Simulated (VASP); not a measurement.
# ThCrC2 (Amm2) in VASP: further runs

One crystal, ThCrC2, is run at these levels: PBEsol; tasks: single point.

All numbers are computed with VASP 6.6.1; they aren't measurements. Logs are shortened: lines on timing, memory, paths and dates and some standing lists are left out, and cuts for length are marked.

**1. The crystal as given**

It takes space group Amm2 (No. 38, orthorhombic). Conventional cell: a = 3.808 Å, b = 4.687 Å, c = 6.103 Å, α = 90.00°, β = 90.00°, γ = 90.00°. Around Th (site symmetry mm2) lie 8 C at 2.65 to 2.84 Å. Cr (site symmetry mm2) has 4 C at 1.99 to 2.02 Å as nearest neighbours. C (site symmetry m) is surrounded by 1 C at 1.46 Å.

The cell comes from a database or a generator and needn't be the stable form of this composition.

**2. Single point, PBEsol, collinear spin, typed start**

INCAR

```
ALGO = Normal
EDIFF = 1E-6
ENCUT = 520
GGA = PS
ISIF = 2
ISMEAR = 0
ISPIN = 2
LASPH = True
LCHARG = True
LELF = True
LMAXMIX = 6
LORBIT = 11
LREAL = False
LVHAR = True
LWAVE = False
MAGMOM = 0 1.63 0 0
NBANDS = 28
NELM = 150
PREC = Accurate
SIGMA = 0.05
```

KPOINTS

```
k-points
0
Gamma
  8 8 8
```

POSCAR

```
ThCrC2
1.0
    3.8079372571      0.0000000000      0.0000000000
    0.0000000000      2.3436843359      3.0513694754
    0.0000000000     -2.3436843359      3.0513694754
Th Cr C
1 1 2
Direct
    0.0000000000     -0.0134086180     -0.0134086180
    0.5000000000      0.3992914610      0.3992914610
    0.5000000000      0.5521997162      0.8647174406
    0.5000000000      0.8647174406      0.5521997162
```

Potentials or basis: VASP PAW PBE potentials, release 64 (Th, Cr_pv, C).

On the command line:

```
cat potpaw_PBE.64/Th/POTCAR potpaw_PBE.64/Cr_pv/POTCAR potpaw_PBE.64/C/POTCAR > POTCAR
mpirun -np 1 vasp_std > vasp.out
```

OUTCAR:

```text
EDIFF = 1E-6
   ENCUT = 520
   GGA = PS
   ISIF = 2
   ISMEAR = 0
   ISPIN = 2
   LASPH = True
   LORBIT = 11
   LREAL = False
   NELM = 150
   PREC = Accurate

 ion  position               nearest neighbor table
   1  0.000  0.987  0.987-   3 2.65   4 2.65   3 2.65   4 2.65   3 2.84   4 2.84   3 2.84   4 2.84
                             2 3.07   2 3.07   2 3.07   2 3.07   2 3.16   2 3.16
   2  0.500  0.399  0.399-   3 1.99   4 1.99   3 2.02   4 2.02   1 3.07   1 3.07   1 3.07   1 3.07
                             1 3.16   1 3.16
   3  0.500  0.552  0.865-   4 1.46   2 1.99   2 2.02   1 2.65   1 2.65   1 2.84   1 2.84
   4  0.500  0.865  0.552-   3 1.46   2 1.99   2 2.02   1 2.65   1 2.65   1 2.84   1 2.84

  LATTYP: Found a base centered orthorhombic cell.
 ALAT       =     4.6873686718
 B/A-ratio  =     1.3019541193
 C/A-ratio  =     0.8123827084

  Lattice vectors:

 A1 = (   0.0000000000,   2.3436843359,  -3.0513694754)
 A2 = (   0.0000000000,   2.3436843359,   3.0513694754)
 A3 = (   3.8079372571,   0.0000000000,   0.0000000000)

Analysis of symmetry for initial positions (statically):
=====================================================================
 Subroutine PRICEL returns:
 Original cell was already a primitive cell.

 Routine SETGRP: Setting up the symmetry group for a
 base centered orthorhombic supercell.

 Subroutine GETGRP returns: Found  4 space group operations
 (whereof  4 operations were pure point group operations)
 out of a pool of  8 trial point group operations.

The static configuration has the point symmetry C_2v.

Analysis of symmetry for dynamics (positions and initial velocities):
=====================================================================
 Subroutine PRICEL returns:
 Original cell was already a primitive cell.

 Routine SETGRP: Setting up the symmetry group for a
 base centered orthorhombic supercell.

 Subroutine GETGRP returns: Found  4 space group operations
 (whereof  4 operations were pure point group operations)
 out of a pool of  8 trial point group operations.

The dynamic configuration has the point symmetry C_2v.

Analysis of structural, dynamic, and magnetic symmetry:
=====================================================================
 Subroutine PRICEL returns:
 Original cell was already a primitive cell.

 Routine SETGRP: Setting up the symmetry group for a
 base centered orthorhombic supercell.

 Subroutine GETGRP returns: Found  4 space group operations
 (whereof  4 operations were pure point group operations)
 out of a pool of  8 trial point group operations.

The overall configuration has the point symmetry C_2v.

 Subroutine INISYM returns: Found  4 space group operations
 (whereof  4 operations are pure point group operations),
 and found     1 'primitive' translations

----------------------------------------------------------------------------------------

                                     Primitive cell

  volume of cell :      54.4645

  direct lattice vectors                    reciprocal lattice vectors
     3.807937257  0.000000000  0.000000000     0.262609369  0.000000000  0.000000000
     0.000000000  2.343684336  3.051369475     0.000000000  0.213339310  0.163860851
     0.000000000 -2.343684336  3.051369475     0.000000000 -0.213339310  0.163860851

  length of vectors
     3.807937257  3.847559219  3.847559219     0.262609369  0.269005650  0.269005650

  position of ions in fractional coordinates (direct lattice)
     0.000000000  0.986591382  0.986591382
     0.500000000  0.399291461  0.399291461
     0.500000000  0.552199716  0.864717441
     0.500000000  0.864717441  0.552199716

  ion indices of the primitive-cell ions
   primitive index   ion index
                 1           1
                 2           2
                 3           3
                 4           4

----------------------------------------------------------------------------------------

 KPOINTS: k-points

Automatic generation of k-mesh.
 Grid dimensions read from file:
 generate k-points for:    8    8    8

[... 57 lines left out ...]

 k-point    24 :       0.3750    0.5000    0.0000
  band No.  band energies     occupation
      1     -35.0157      1.00000
      2     -34.7716      1.00000
      3     -34.7659      1.00000
      4     -30.3332      1.00000
      5      -9.4560      1.00000
      6      -8.9926      1.00000
[... 20 lines left out ...]
     27      13.4006      0.00000
     28      13.9468      0.00000

 [... further k-points ...]

 spin component 2

 k-point     1 :       0.0000    0.0000    0.0000
  band No.  band energies     occupation
      1     -33.1659      1.00000
      2     -33.0397      1.00000
      3     -32.9413      1.00000
      4     -30.3855      1.00000
      5      -8.3801      1.00000
      6      -8.3505      1.00000
[... 20 lines left out ...]
     27      13.4675      0.00000
     28      13.5190      0.00000

 k-point     2 :       0.1250    0.0000    0.0000
  band No.  band energies     occupation
      1     -33.1658      1.00000
      2     -33.0395      1.00000
      3     -32.9433      1.00000
      4     -30.3774      1.00000
      5      -8.7993      1.00000
      6      -8.2350      1.00000
[... 20 lines left out ...]
     27      13.3740      0.00000
     28      13.4700      0.00000

 k-point     3 :       0.2500    0.0000    0.0000
  band No.  band energies     occupation
      1     -33.1655      1.00000
      2     -33.0391      1.00000
      3     -32.9482      1.00000
      4     -30.3578      1.00000
      5      -9.4193      1.00000
      6      -8.1424      1.00000
[... 616 lines left out ...]
      3     -32.9439      1.00000
      4     -30.3208      1.00000
      5      -9.3025      1.00000
      6      -8.8860      1.00000
[... 20 lines left out ...]
     27      13.5097      0.00000
     28      14.2084      0.00000

 k-point    24 :       0.3750    0.5000    0.0000
  band No.  band energies     occupation
      1     -33.1710      1.00000
      2     -33.0437      1.00000
      3     -32.9465      1.00000
      4     -30.3091      1.00000
      5      -9.4241      1.00000
      6      -8.9690      1.00000
[... 20 lines left out ...]
     27      13.6214      0.00000
     28      14.3494      0.00000

 [... further k-points ...]
[... 5 lines left out ...]
  --------------------------------------------------------------------------------------
  -------------------------------------------------------------------------------------
  Total        0.0468107      0.1460882      0.0858470      0.0000000      0.0000000      0.0000000
  in kB        1.3770246      4.2974631      2.5253516      0.0000000      0.0000000      0.0000000
  external PRESSURE =       2.7332798 kB  Pullay stress =       0.0000000 kB

 VOLUME and BASIS-vectors are now :
 -----------------------------------------------------------------------------
  energy-cutoff  :      520.00
  volume of cell :       54.46
      direct lattice vectors                 reciprocal lattice vectors
     3.807937257  0.000000000  0.000000000     0.262609369  0.000000000  0.000000000
     0.000000000  2.343684336  3.051369475     0.000000000  0.213339310  0.163860851
     0.000000000 -2.343684336  3.051369475     0.000000000 -0.213339310  0.163860851

 POSITION                                       TOTAL-FORCE (eV/Angst)
 -----------------------------------------------------------------------------------
      0.00000      0.00000      6.02091         0.000000      0.000000      0.022885
      1.90397      0.00000      2.43677         0.000000      0.000000     -0.018531
      1.90397     -0.73244      4.32354         0.000000     -0.069824     -0.002177
      1.90397      0.73244      4.32354         0.000000      0.069824     -0.002177
 -----------------------------------------------------------------------------------
    total drift:                                0.000000      0.000000      0.000530

  FREE ENERGIE OF THE ION-ELECTRON SYSTEM (eV)
  ---------------------------------------------------
  free  energy   TOTEN  =       -38.3316187722 eV

  energy  without entropy=      -38.3301049300  energy(sigma->0) =      -38.33086185

 total charge

# of ion       s       p       d       f       tot
--------------------------------------------------
    1        2.120   5.859   1.072   0.457   9.507
    2        0.378   6.417   4.331   0.000  11.125
    3        0.863   1.565   0.000   0.000   2.429
    4        0.863   1.565   0.000   0.000   2.429
--------------------------------------------------
tot          4.224  15.406   5.403   0.457  25.491

 magnetization (x)

# of ion       s       p       d       f       tot
--------------------------------------------------
    1       -0.004   0.003   0.002   0.043   0.045
    2        0.032   0.043   1.773   0.000   1.848
    3       -0.006  -0.029   0.000   0.000  -0.035
    4       -0.006  -0.029   0.000   0.000  -0.035
--------------------------------------------------
tot          0.016  -0.012   1.776   0.043   1.823
```

It took 3.4 min on 1 thread of Intel Xeon 6975P-C (Granite Rapids), shared host; peak memory 0.4 GiB.

What came out:

```yaml
Free_energy: -38.3316 eV
Pressure: 0.3 GPa
Largest_force: 0.070 eV/Å
Band_gap_on_the_k_mesh: none (metal or under the smearing width)
Net_moment: 1.92 μB per cell
Site_moments: Th +0.04; Cr +1.85; C -0.04 μB
Valence_electrons_inside_the_program's_atomic_spheres: Th 9.51; Cr 11.12; C 2.43
```

Forces in eV/Å, atoms in the order of the input:
```
Th   0.000  0.000  0.023
Cr   0.000  0.000 -0.019
C    0.000 -0.070 -0.002
C    0.000  0.070 -0.002
```

Caveat: the PAW data sets were made with another functional, which shifts forces and pressure a little; spin-orbit coupling is left out, which moves the levels of the heavy elements.

**3. Single point, PBEsol, collinear spin, typed start**

This run uses another cell than the first one, of 17.25 Å³/atom, 1.267 times its volume.

INCAR

```
ALGO     = Normal         # electronic algorithm
EDIFF    = 1E-7           # SCF threshold, eV
ENCUT    = 520            # plane-wave cutoff, eV
GGA      = PS             # functional
ISIF     = 2              # what is computed and relaxed
ISMEAR   = 0              # smearing method
ISPIN    = 2              # spin polarisation
LASPH    = T              # aspherical terms in the spheres
LCHARG   = T              # write CHGCAR
LELF     = T              # ELF
LMAXMIX  = 6              # l up to which the mixer works
LORBIT   = 11             # projections on sites
LREAL    = F              # projectors in reciprocal space
LVHAR    = T            
LWAVE    = F              # write WAVECAR
MAGMOM   = 0 2 0 0        # initial moments
NBANDS   = 28             # bands
NELM     = 150            # most SCF steps
PREC     = Accurate       # precision mode
SIGMA    = 0.05           # smearing width, eV
```

KPOINTS

```
k-points
0
Gamma
  4 6 6
```

POSCAR

```
ThCrC2
1.0
    4.1958124338      0.0000000000      0.0000000000
    0.0000000000      2.4644307353      3.3360769312
    0.0000000000     -2.4644307353      3.3360769312
Th Cr C
1 1 2
Direct
    0.0000000000      0.0000000000      0.0000000000
    0.5000000000      0.3856000000      0.3856000000
    0.5000000000      0.5536000000      0.8636000000
    0.5000000000      0.8636000000      0.5536000000
```

Potentials or basis: VASP PAW PBE potentials, release 64 (Th, Cr_pv, C).

On the command line:

```
cat potpaw_PBE.64/Th/POTCAR potpaw_PBE.64/Cr_pv/POTCAR potpaw_PBE.64/C/POTCAR > POTCAR
mpirun -np 1 vasp_std > vasp.out
```

It took 63 s on 1 thread of Intel Xeon 6975P-C (Granite Rapids), shared host; peak memory 0.29 GiB.

Results (log left out):

```
Free energy                                           : -36.8046 eV
Pressure                                              : -26.6 GPa
Largest force                                         : 1.599 eV/Å
Band gap on the k mesh                                : none (metal or under the smearing width)
Net moment                                            : 2.27 μB per cell
Site moments                                          : Th -0.02; Cr +2.37; C -0.07 μB
Valence electrons inside the program's atomic spheres : Th 9.10; Cr 10.73; C 2.28
```

Forces in eV/Å, atoms in the order of the input:
```
Th   0.000  0.000 -0.478
Cr   0.000  0.000  0.480
C    0.000  1.599 -0.001
C    0.000 -1.599 -0.001
```

Stress tensor (GPa, compression positive):
```
-23.52   0.00   0.00
  0.00 -29.16   0.00
  0.00   0.00 -27.12
```

Levels at points of the mesh, in eV from the Fermi level:
Spin up:
```csv
k point,band 15,band 16,band 17,band 18,band 19,band 20
"(0.00, 0.00, 0.00)",-1.29,-1.10,0.14,0.61,0.62,1.13
"(0.50, 0.00, 0.00)",-1.54,-0.66,0.20,0.29,0.58,1.31
"(0.00, 0.50, 0.00)",-1.72,-0.88,-0.36,0.67,0.70,1.57
"(0.50, 0.50, 0.00)",-1.30,-0.75,-0.34,-0.18,1.33,1.60
"(0.00, 0.50, 0.50)",-1.76,-0.74,-0.14,1.36,1.51,1.67
"(0.50, 0.50, 0.50)",-0.91,-0.72,-0.69,-0.21,1.31,1.56
```
Spin down:
| k point | band 13 | band 14 | band 15 | band 16 | band 17 | band 18 |
| --- | --- | --- | --- | --- | --- | --- |
| (0.00, 0.00, 0.00) | -2.19 | -0.85 | -0.50 | 0.71 | 0.94 | 0.97 |
| (0.50, 0.00, 0.00) | -2.04 | -1.79 | 0.21 | 0.56 | 0.81 | 1.27 |
| (0.00, 0.50, 0.00) | -2.16 | -0.74 | -0.68 | 0.65 | 0.98 | 1.04 |
| (0.50, 0.50, 0.00) | -1.67 | -1.33 | 0.23 | 0.72 | 1.06 | 1.09 |
| (0.00, 0.50, 0.50) | -1.78 | -1.41 | -0.74 | 0.90 | 1.52 | 1.70 |
| (0.50, 0.50, 0.50) | -0.85 | -0.72 | -0.61 | 0.90 | 1.33 | 1.49 |

Caveat: the k mesh is coarse (spacing up to 0.37 Å⁻¹), so the values aren't converged; so large a pressure means that the cell lies far from this level's equilibrium, or that cutoff or potentials fall short; the potentials were made for another functional, which shifts forces and pressure; spin-orbit coupling is left out, which moves the levels of the heavy elements.

**4. Single point, PBEsol, collinear spin, typed start**

This run uses another cell than the first one, of 14.05 Å³/atom, 1.032 times its volume.

INCAR

```
ALGO     = Normal         # electronic algorithm
EDIFF    = 1E-7           # SCF threshold, eV
ENCUT    = 520            # plane-wave cutoff, eV
GGA      = PS             # functional
ISIF     = 2              # what is computed and relaxed
ISMEAR   = 0              # smearing method
ISPIN    = 2              # spin polarisation
LASPH    = True           # aspherical terms in the spheres
LCHARG   = False          # write CHGCAR
LMAXMIX  = 6              # l up to which the mixer works
LORBIT   = 11             # projections on sites
LREAL    = False          # projectors in reciprocal space
LWAVE    = False          # write WAVECAR
MAGMOM   = 0 1.85 0 0     # initial moments
NBANDS   = 28             # bands
NELM     = 150            # most SCF steps
PREC     = Accurate       # precision mode
SIGMA    = 0.05           # smearing width, eV
```

KPOINTS is that of step 3.

POSCAR

```
ThCrC2
1.0
    3.8791063407      0.0000000000      0.0000000000
    0.0000000000      2.3617621397      3.0668696560
    0.0000000000     -2.3617621397      3.0668696560
Th Cr C
1 1 2
Direct
    0.0000000000     -0.0146543260     -0.0146543260
    0.5000000000      0.3986710736      0.3986710736
    0.5000000000      0.5542016071      0.8645816452
    0.5000000000      0.8645816452      0.5542016071
```

On the command line:

```
cat potpaw_PBE.64/Th/POTCAR potpaw_PBE.64/Cr_pv/POTCAR potpaw_PBE.64/C/POTCAR > POTCAR
mpirun -np 1 vasp_std > vasp.out
```

Wall time 2.3 min (1 thread of Intel Xeon 6975P-C (Granite Rapids), shared host); peak memory 0.28 GiB.

Results (log left out):

| Item | Value |
| --- | --- |
| Free energy | -38.3048 eV |
| Pressure | -4.9 GPa |
| Largest force | 0.063 eV/Å |
| Band gap on the k mesh | none (metal or under the smearing width) |
| Net moment | 1.92 μB per cell |
| Site moments | Th +0.03; Cr +1.90; C -0.04 μB |
| Valence electrons inside the program's atomic spheres | Th 9.44; Cr 11.07; C 2.41 |

Forces on the atoms (eV/Å):
```
Th   0.000  0.000  0.008
Cr   0.000  0.000 -0.045
C    0.000 -0.060  0.018
C    0.000  0.060  0.018
```

Stress tensor (GPa, compression positive):
```
-5.15  0.00  0.00
 0.00 -4.67  0.00
 0.00  0.00 -4.85
```

Levels at points of the mesh, in eV from the Fermi level:
Spin up:
| k point | band 14 | band 15 | band 16 | band 17 | band 18 | band 19 | band 20 | band 21 |
| --- | --- | --- | --- | --- | --- | --- | --- | --- |
| (0.00, 0.00, 0.00) | -1.83 | -1.34 | -1.15 | 0.23 | 0.40 | 0.91 | 1.47 | 2.32 |
| (0.50, 0.00, 0.00) | -2.67 | -1.67 | -0.56 | -0.09 | 0.44 | 0.78 | 2.06 | 2.20 |
| (0.00, 0.50, 0.00) | -1.90 | -1.80 | -1.06 | -0.33 | 0.92 | 0.95 | 2.02 | 2.58 |
| (0.50, 0.50, 0.00) | -1.65 | -1.29 | -0.54 | -0.23 | 0.30 | 1.47 | 2.06 | 2.43 |
| (0.00, 0.50, 0.50) | -2.80 | -2.44 | -0.63 | 0.28 | 1.89 | 2.03 | 2.09 | 2.41 |
| (0.50, 0.50, 0.50) | -1.72 | -1.16 | -0.64 | -0.46 | 0.46 | 1.54 | 2.07 | 2.43 |
Spin down:
| k point | band 13 | band 14 | band 15 | band 16 | band 17 | band 18 |
| --- | --- | --- | --- | --- | --- | --- |
| (0.00, 0.00, 0.00) | -2.65 | -1.12 | -0.94 | 0.43 | 0.67 | 1.17 |
| (0.50, 0.00, 0.00) | -2.68 | -2.51 | -0.33 | 0.71 | 0.81 | 1.10 |
| (0.00, 0.50, 0.00) | -2.59 | -1.20 | -0.91 | 0.23 | 0.81 | 1.22 |
| (0.50, 0.50, 0.00) | -2.25 | -1.24 | -0.38 | 0.74 | 0.99 | 1.25 |
| (0.00, 0.50, 0.50) | -2.58 | -2.09 | -1.65 | 0.78 | 1.72 | 2.09 |
| (0.50, 0.50, 0.50) | -1.71 | -0.89 | -0.75 | 0.87 | 1.07 | 1.58 |

Caveat: the k mesh is coarse (spacing up to 0.40 Å⁻¹), so the values aren't converged; the PAW data sets were made with another functional, which shifts forces and pressure a little; spin-orbit coupling is left out, which moves the levels of the heavy elements.

**5. Summary**

```tsv
cell	k mesh	mesh quality	gap on the mesh (eV)	pressure (GPa)	moment (μB)	largest force (eV/Å)
Amm2, 13.62 Å³/atom	8 × 8 × 8	not flagged	none	0.3	1.92	0.07
Amm2, 17.25 Å³/atom	4 × 6 × 6	coarse	none	-26.6	2.27	1.60
Amm2, 14.05 Å³/atom	4 × 6 × 6	coarse	none	-4.9	1.92	0.06
```

Alike in all rows: task single point; level PBEsol; potentials or basis VASP PAW PBE potentials, release 64 (Th, Cr_pv, C); spin collinear, typed start; cutoff (eV) 520; smearing gaussian 0.05 eV.

Caveats: some runs use coarse meshes; spin-orbit coupling is left out, which moves the levels of the heavy elements; the PAW data sets were made with another functional, which shifts forces and pressure a little (some runs); so large a pressure means that the cell lies far from this level's equilibrium, or that cutoff or potentials fall short (some runs); the potentials were made for another functional, which shifts forces and pressure (some runs).

Absolute energies hang on the potentials; compare differences alone.
